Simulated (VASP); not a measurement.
All values below come from PBE GGA with spin-orbit coupling, VASP's PBE PAW potentials (set 64) (plane waves; VASP 6.6.1).

The input files of a VASP run:

**KPOINTS**
```
Automatic mesh
0
Gamma
11 11 7
0 0 0
```

### INCAR
```
# general
SYSTEM        = Ho
PREC          = Accurate
ENCUT         = 300   # plane-wave cut-off (eV)
LREAL         = .FALSE.
LASPH         = .TRUE.

# electronic loop
EDIFF         = 1E-6   # SCF stop (eV)
NELM          = 100
ALGO          = Normal
LMAXMIX       = 6   # l cut-off of mixed one-centre charges

# smearing
ISMEAR        = 0   # Gaussian
SIGMA         = 0.05   # width (eV)

# functional
GGA           = PE
GGA_COMPAT    = .FALSE.

# spin
LSORBIT       = .TRUE.
LNONCOLLINEAR = .TRUE.

# ions
ISIF          = 2   # forces and stress, cell fixed

# output
LWAVE         = .FALSE.
LCHARG        = .FALSE.
LORBIT        = 11
```

File POSCAR:
```
Ho
1
    3.5883280000     0.0000000000     0.0000000000
   -1.7941640000     3.1075830000     0.0000000000
    0.0000000000     0.0000000000     5.5014660000
Ho
2
Direct
  0.3333330000   0.6666670000   0.2500000000
  0.6666670000   0.3333330000   0.7500000000
```

POTCAR, in this order: Ho (PBE.64 set). Program: vasp_ncl. The INCAR's line for the spin-polarised start is left out here.

Output of the run:

### OSZICAR
```
       N       E                     dE             d eps       ncg     rms          rms(c)
DAV:   1     0.369406846030E+03    0.36941E+03   -0.94903E+03 12172   0.274E+03
DAV:   2     0.896054692467E+02   -0.27980E+03   -0.24782E+03 12344   0.512E+02
DAV:   3     0.380617489477E+01   -0.85799E+02   -0.81878E+02 10324   0.188E+02
DAV:   4    -0.123438255821E+02   -0.16150E+02   -0.15760E+02 17200   0.732E+01
DAV:   5    -0.139341638058E+02   -0.15903E+01   -0.15711E+01 18194   0.259E+01    0.753E+01
DAV:   6    -0.303476602716E+02   -0.16413E+02   -0.39838E+01 11754   0.147E+02    0.106E+02
DAV:   7    -0.165809949839E+02    0.13767E+02   -0.10687E+02 11236   0.648E+01    0.682E+01
DAV:   8    -0.143970298957E+02    0.21840E+01   -0.63967E+00 12216   0.508E+01    0.242E+01
DAV:   9    -0.172335126411E+02   -0.28365E+01   -0.15445E+01 13672   0.420E+01    0.495E+01
DAV:  10    -0.147348575297E+02    0.24987E+01   -0.31629E+00 12582   0.321E+01    0.221E+01
DAV:  11    -0.148343700701E+02   -0.99513E-01   -0.11413E+00 17256   0.115E+01    0.218E+01
DAV:  12    -0.148672189314E+02   -0.32849E-01   -0.37516E-01 16362   0.365E+00    0.278E+01
DAV:  13    -0.148285153601E+02    0.38704E-01   -0.39347E-01 12904   0.612E+00    0.269E+01
DAV:  14    -0.148385112572E+02   -0.99959E-02   -0.33982E-02 15556   0.632E+00    0.257E+01
DAV:  15    -0.148106838207E+02    0.27827E-01   -0.57849E-02 16536   0.585E+00    0.239E+01
DAV:  16    -0.148154423315E+02   -0.47585E-02   -0.45614E-02 14052   0.372E+00    0.217E+01
DAV:  17    -0.148277297058E+02   -0.12287E-01   -0.14592E-02 18052   0.198E+00    0.205E+01
DAV:  18    -0.148341509235E+02   -0.64212E-02   -0.37242E-03 16716   0.139E+00    0.198E+01
DAV:  19    -0.148531252581E+02   -0.18974E-01   -0.62174E-03 13200   0.275E+00    0.185E+01
DAV:  20    -0.148713554485E+02   -0.18230E-01   -0.11713E-02 12960   0.531E+00    0.157E+01
DAV:  21    -0.148704147454E+02    0.94070E-03   -0.10278E-02 14062   0.252E+00    0.118E+01
DAV:  22    -0.148837249440E+02   -0.13310E-01   -0.67024E-03 15428   0.143E+00    0.104E+01
DAV:  23    -0.148860376729E+02   -0.23127E-02   -0.15261E-03 18654   0.451E-01    0.992E+00
DAV:  24    -0.148866448290E+02   -0.60716E-03   -0.14277E-03 16182   0.200E-01    0.885E+00
DAV:  25    -0.148852021921E+02    0.14426E-02   -0.59181E-04 15788   0.510E-01    0.718E+00
DAV:  26    -0.148869453548E+02   -0.17432E-02   -0.32397E-04 14440   0.444E-01    0.470E+00
DAV:  27    -0.148878952604E+02   -0.94991E-03   -0.29256E-04 16626   0.524E-01    0.362E+00
DAV:  28    -0.148880991511E+02   -0.20389E-03   -0.35387E-04 16562   0.337E-01    0.218E+00
DAV:  29    -0.148880983873E+02    0.76376E-06   -0.28891E-04 16360   0.225E-01    0.103E+00
DAV:  30    -0.148881788118E+02   -0.80424E-04   -0.13187E-04 18080   0.198E-01    0.198E-01
DAV:  31    -0.148882056928E+02   -0.26881E-04   -0.10892E-04 17510   0.803E-02    0.160E-01
DAV:  32    -0.148882108892E+02   -0.51963E-05   -0.31765E-05 15030   0.344E-02    0.990E-02
DAV:  33    -0.148882198769E+02   -0.89877E-05   -0.64817E-06 14378   0.360E-02    0.422E-02
DAV:  34    -0.148882270186E+02   -0.71418E-05   -0.22353E-06  8606   0.500E-02    0.527E-02
DAV:  35    -0.148882381934E+02   -0.11175E-04   -0.48410E-06 11778   0.767E-02    0.298E-02
DAV:  36    -0.148882484978E+02   -0.10304E-04   -0.18159E-06  8762   0.678E-02    0.203E-02
DAV:  37    -0.148882573526E+02   -0.88547E-05   -0.11602E-06  8174   0.523E-02    0.187E-02
DAV:  38    -0.148882467935E+02    0.10559E-04   -0.29750E-06 13456   0.435E-02    0.152E-02
DAV:  39    -0.148882360869E+02    0.10707E-04   -0.67937E-07  5632   0.456E-02    0.187E-02
DAV:  40    -0.148882402230E+02   -0.41362E-05   -0.29512E-06 13056   0.849E-03    0.199E-02
DAV:  41    -0.148882408017E+02   -0.57869E-06   -0.10282E-07  5356   0.373E-03
   1 F= -.14888241E+02 E0= -.14876855E+02  d E =-.227715E-01  mag=     0.0000     0.0000     7.2031
```

File OUTCAR:
```
------------------------ aborting loop because EDIFF is reached ----------------------------------------
  FORCE on cell =-STRESS in cart. coord.  units (eV):
  Direction    XX          YY          ZZ          XY          YZ          ZX
  --------------------------------------------------------------------------------------
  Total        0.4973111      0.4973110      1.2859542      0.0024535     -0.0000000      0.0000000
  in kB       12.9880940     12.9880923     33.5848010      0.0640785     -0.0000000      0.0000000
  external PRESSURE =      19.8536624 kB  Pullay stress =       0.0000000 kB
  volume of cell :       61.35
      direct lattice vectors                 reciprocal lattice vectors
     3.588328000  0.000000000  0.000000000     0.278681325  0.160896748  0.000000000
    -1.794164000  3.107583000  0.000000000     0.000000000  0.321793497  0.000000000
     0.000000000  0.000000000  5.501466000     0.000000000  0.000000000  0.181769732
 POSITION                                       TOTAL-FORCE (eV/Angst)
 -----------------------------------------------------------------------------------
     -0.00000      2.07172      1.37537        -0.000000      0.000000      0.000000
      1.79417      1.03586      4.12610         0.000000     -0.000000      0.000000
 -----------------------------------------------------------------------------------
    total drift:                                0.002403     -0.000999      0.001442
  FREE ENERGIE OF THE ION-ELECTRON SYSTEM (eV)
  ---------------------------------------------------
  free  energy   TOTEN  =       -14.8882408017 eV

  energy  without entropy=      -14.8654693380  energy(sigma->0) =      -14.87685507

 total charge

# of ion       s       p       d       f       tot
--------------------------------------------------
    1        2.124   5.729   0.440  10.293  18.586
    2        2.124   5.729   0.440  10.293  18.586
--------------------------------------------------
tot          4.247  11.458   0.881  20.587  37.172

 magnetization (x)

# of ion       s       p       d       f       tot
--------------------------------------------------
    1        0.000   0.000   0.000   0.000   0.000
    2        0.000   0.000   0.000   0.000   0.000
--------------------------------------------------
tot          0.000   0.000   0.000   0.000   0.000

 magnetization (y)

# of ion       s       p       d       f       tot
--------------------------------------------------
    1        0.000  -0.000   0.000   0.000  -0.000
    2        0.000  -0.000   0.000   0.000  -0.000
--------------------------------------------------
tot          0.000  -0.000   0.000   0.000  -0.000

 magnetization (z)

# of ion       s       p       d       f       tot
--------------------------------------------------
    1        0.005  -0.012   0.064   3.378   3.435
    2        0.005  -0.012   0.064   3.378   3.435
--------------------------------------------------
tot          0.011  -0.023   0.128   6.756   6.871

 Ion:    1  E_soc:     -2.0381007

 Ion:    2  E_soc:     -2.0381007
```
(Selected blocks of OUTCAR.)

At this cut-off the stress carries a Pulay error, which pulls relaxed volumes low. The run starts ferromagnetic, with the spins along c; no other magnetic order or 4f occupation was compared here. The 4f electrons are in the valence with no Hubbard U. Plain PBE describes such localised open shells poorly and puts partly filled 4f bands at the Fermi level, so the energy and stress shouldn't be taken as those of real holmium. The moments printed are spin only, without holmium's large orbital part.

The structure comes from a computed database's Ho entry; how it stands against other phases isn't given here. The cell was not relaxed at this level. The run is one of a series of settings (GGA_COMPAT = .FALSE., ISPIN removed, LNONCOLLINEAR = .TRUE., LSORBIT = .TRUE., another spin-polarised start, program vasp_ncl against the base run), some of them coarse on purpose.
